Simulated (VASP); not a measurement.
A run of VASP 6.6.1 is set up as follows.

The input INCAR:

```
SYSTEM = RbTe4
PREC = Accurate
ENCUT = 520
EDIFF = 1E-6
ISMEAR = 0
SIGMA = 0.1
LREAL = .FALSE.
LASPH = .TRUE.
NELM = 60
ALGO = Fast
ISIF = 2
LWAVE = .FALSE.
LCHARG = .FALSE.
GGA = PE
IVDW = 12
NBANDS = 24
```

File KPOINTS:

```
Automatic mesh
0
G
  10 10 4
  0 0 0
```

POSCAR

```
RbTe4
1.0
    4.3558574946      0.0000000000      0.0000000000
    0.0000000000      4.3558574946      0.0000000000
    0.0000000000      0.0000000000      9.7766213575
Rb Te
1 4
Direct
    0.5000000000      0.5000000000      0.0000000000
    0.5000000000      0.0000000000      0.6902384165
    0.0000000000      0.5000000000      0.6902384165
    0.5000000000      0.0000000000      0.3097615835
    0.0000000000      0.5000000000      0.3097615835
```

Potentials or basis: VASP PAW PBE potentials, release 64 (Rb_sv, Te).

Launch:

```console
$ cat potpaw_PBE.64/Rb_sv/POTCAR potpaw_PBE.64/Te/POTCAR > POTCAR
$ mpirun -np 1 vasp_std > vasp.out
```

(1) Predict the band gap on the k mesh.

(2) Predict the dispersion energy per atom.

(3) Estimate the pressure.

Results:

(1) none (metal or under the smearing width).

(2) -0.359 eV.

(3) 0.0 GPa.

Caveat: pairwise dispersion overbinds metals, which lowers pressure and volume.

The PBE+D3(BJ) single point behind this (5 atoms in its input) needed 4.4 min (wall time) on one MPI rank of Intel Xeon Platinum 8488C (Sapphire Rapids). The host was shared with other jobs, which can slow a run.
